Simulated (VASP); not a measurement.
BN (relaxed from the zinc blende structure, space group F-43m) is relaxed at rising pressure, each step from the one before. Symmetry mostly holds the structure type, and other phases were not tried. The mesh follows the cell, and a change of mesh leaves a small step in the series.

```cif
data_B4N4
_chemical_formula_sum 'B4 N4'
_space_group_name_H-M_alt 'F-43m'
_space_group_IT_number 216
_space_group_name_Hall 'F -4 2 3'
_cell_length_a 3.60772
_cell_length_b 3.60772
_cell_length_c 3.60772
_cell_angle_alpha 90.000
_cell_angle_beta 90.000
_cell_angle_gamma 90.000
loop_
_atom_site_label
_atom_site_type_symbol
_atom_site_symmetry_multiplicity
_atom_site_Wyckoff_symbol
_atom_site_fract_x
_atom_site_fract_y
_atom_site_fract_z
_atom_site_occupancy
B1 B 4 a 0.00000 0.00000 0.00000 1
N1 N 4 d 0.75000 0.75000 0.75000 1
```
(The calculation used a cell of 2 atoms; values per cell refer to that cell.)

The numbers are results of PBEsol GGA, VASP's PBE PAW potentials (set 64) (plane waves; VASP), not measurements. Settings: 620 eV cut-off, 12×12×12 Γ-centred mesh, Gaussian smearing of 0.050 eV, potentials B N.

```json
[
 {"P (GPa)": "0", "V (Å³/atom)": "5.87", "H − H(0) (eV/atom)": "0.000", "space group": "F-43m", "k-mesh": "12×12×12"},
 {"P (GPa)": "5", "V (Å³/atom)": "5.79", "H − H(0) (eV/atom)": "0.182", "space group": "F-43m", "k-mesh": "13×13×13"},
 {"P (GPa)": "10", "V (Å³/atom)": "5.72", "H − H(0) (eV/atom)": "0.362", "space group": "F-43m", "k-mesh": "13×13×13"},
 {"P (GPa)": "20", "V (Å³/atom)": "5.59", "H − H(0) (eV/atom)": "0.715", "space group": "F-43m", "k-mesh": "13×13×13"},
 {"P (GPa)": "30", "V (Å³/atom)": "5.48", "H − H(0) (eV/atom)": "1.061", "space group": "F-43m", "k-mesh": "13×13×13"},
 {"P (GPa)": "45", "V (Å³/atom)": "5.32", "H − H(0) (eV/atom)": "1.567", "space group": "F-43m", "k-mesh": "13×13×13"}
]
```

Pressures at which the relaxation failed are left out.

The starting structure was generated by putting BN into the zinc blende type (F-43m), which is that of cubic boron nitride, a known phase.
